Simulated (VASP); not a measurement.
Output of a VASP run:

### OSZICAR
```
       N       E                     dE             d eps       ncg     rms          rms(c)
DAV:   1     0.970733991126E+02    0.97073E+02   -0.75496E+03 29000   0.133E+03
DAV:   2    -0.246300442508E+02   -0.12170E+03   -0.11529E+03 28814   0.291E+02
DAV:   3    -0.291166585927E+02   -0.44866E+01   -0.43907E+01 37565   0.710E+01
DAV:   4    -0.292327116369E+02   -0.11605E+00   -0.11564E+00 36405   0.965E+00
DAV:   5    -0.292355496996E+02   -0.28381E-02   -0.28379E-02 39213   0.134E+00    0.218E+01
DAV:   6    -0.285822761510E+02    0.65327E+00   -0.54155E+01 38702   0.131E+02    0.135E+01
DAV:   7    -0.258028321957E+02    0.27794E+01   -0.15021E+01 38620   0.710E+01    0.453E+00
DAV:   8    -0.257635155328E+02    0.39317E-01   -0.41977E-01 33120   0.608E+00    0.220E+00
DAV:   9    -0.257488276548E+02    0.14688E-01   -0.40328E-02 44011   0.302E+00    0.759E-01
DAV:  10    -0.257486217984E+02    0.20586E-03   -0.30730E-03 40557   0.757E-01    0.450E-01
DAV:  11    -0.257483811057E+02    0.24069E-03   -0.18484E-03 41819   0.611E-01    0.192E-01
DAV:  12    -0.257483630006E+02    0.18105E-04   -0.14939E-04 37868   0.162E-01    0.927E-02
DAV:  13    -0.257483517024E+02    0.11298E-04   -0.24914E-05 45915   0.670E-02    0.150E-02
DAV:  14    -0.257483503560E+02    0.13464E-05   -0.21883E-06 40758   0.201E-02    0.763E-03
DAV:  15    -0.257483501278E+02    0.22817E-06   -0.34115E-07 25215   0.730E-03    0.665E-03
DAV:  16    -0.257483495146E+02    0.61320E-06   -0.12169E-07 16762   0.649E-03    0.136E-03
DAV:  17    -0.257483495804E+02   -0.65733E-07   -0.20949E-08 15464   0.162E-03
   1 F= -.25748350E+02 E0= -.25748350E+02  d E =0.000000E+00  mag=     2.0334
```

**OUTCAR**
```
------------------------ aborting loop because EDIFF is reached ----------------------------------------
  FORCE on cell =-STRESS in cart. coord.  units (eV):
  Direction    XX          YY          ZZ          XY          YZ          ZX
  --------------------------------------------------------------------------------------
  Total        0.0241805      0.0241805      0.0056856      0.0000000      0.0000000      0.0000000
  in kB        1.2802409      1.2802409      0.3010251      0.0000000      0.0000000      0.0000000
  external PRESSURE =       0.9538356 kB  Pullay stress =       0.0000000 kB
  volume of cell :       30.26
      direct lattice vectors                 reciprocal lattice vectors
    -1.322331024  1.322331024  4.326575329     0.000000000  0.378120146  0.115564843
     1.322331024 -1.322331024  4.326575329     0.378120146  0.000000000  0.115564843
     1.322331024  1.322331024 -4.326575329     0.378120146  0.378120146  0.000000000
 POSITION                                       TOTAL-FORCE (eV/Angst)
 -----------------------------------------------------------------------------------
      0.00000      0.00000      2.93019        -0.000000     -0.000000      0.026384
      0.00000      0.00000      5.72296         0.000000      0.000000     -0.026384
      0.00000      0.00000      0.00000        -0.000000     -0.000000     -0.000000
 -----------------------------------------------------------------------------------
    total drift:                               -0.000000      0.000000     -0.000000
  FREE ENERGIE OF THE ION-ELECTRON SYSTEM (eV)
  ---------------------------------------------------
  free  energy   TOTEN  =       -25.7483495804 eV

  energy  without entropy=      -25.7483495804  energy(sigma->0) =      -25.74834958

 total charge

# of ion       s       p       d       tot
------------------------------------------
    1        0.491   0.647   6.551   7.688
    2        0.491   0.647   6.551   7.688
    3        0.724   0.959   0.000   1.683
--------------------------------------------------
tot          1.706   2.252  13.102  17.060

 magnetization (x)

# of ion       s       p       d       tot
------------------------------------------
    1       -0.004  -0.012   1.046   1.030
    2       -0.004  -0.012   1.046   1.030
    3       -0.008  -0.020   0.000  -0.028
--------------------------------------------------
tot         -0.015  -0.044   2.092   2.033

 Electric field gradients after diagonalization (V/A^2)
 (convention: |V_zz| > |V_xx| > |V_yy|)
----------------------------------------------------------------------
 ion       V_xx      V_yy      V_zz     asymmetry (V_yy - V_xx)/ V_zz
----------------------------------------------------------------------
   1      -0.800    -0.796     1.596       0.003
   2      -0.800    -0.796     1.596       0.003
   3       9.399     9.398   -18.797       0.000
```
(Selected blocks of OUTCAR.)

File POSCAR:
```
Fe2Si
1
   -1.3223310244     1.3223310244     4.3265753291
    1.3223310244    -1.3223310244     4.3265753291
    1.3223310244     1.3223310244    -4.3265753291
Fe Si
2 1
Direct
  0.3386272568   0.3386272568   0.0000000000
  0.6613727432   0.6613727432   0.0000000000
  0.0000000000   0.0000000000   0.0000000000
```

Q: Write an INCAR and KPOINTS that could have produced this output.

A: Several could match; the one computed here: the input of the run itself, LDA (Ceperley-Alder, Perdew-Zunger), plane waves, VASP's LDA PAW potentials (set 64).

KPOINTS:
```
kpoints
0
gamma
18 18 18
```

### INCAR
```
SYSTEM = Fe2Si
PREC = Accurate
ENCUT = 400
EDIFF = 1E-7
NELM = 100
ALGO = Normal
LREAL = .FALSE.
LASPH = .TRUE.
ISMEAR = -5
LMAXMIX = 4
ISPIN = 2
LORBIT = 11
LWAVE = .FALSE.
LCHARG = .TRUE.
NEDOS = 601
ISIF = 2
LEFG = .TRUE.
```

POTCAR, in this order: Fe Si (LDA.64 set). Program: vasp_std. The INCAR's line for the spin-polarised start is left out here.

The run has a spin-polarised start. For a metal the tetrahedron method with Blöchl corrections gives inexact stress and forces.

The structure comes from a computed database's Fe2Si entry (I4/mmm); how it stands against other phases isn't given here. It was relaxed first, which changed the volume by -6 %.
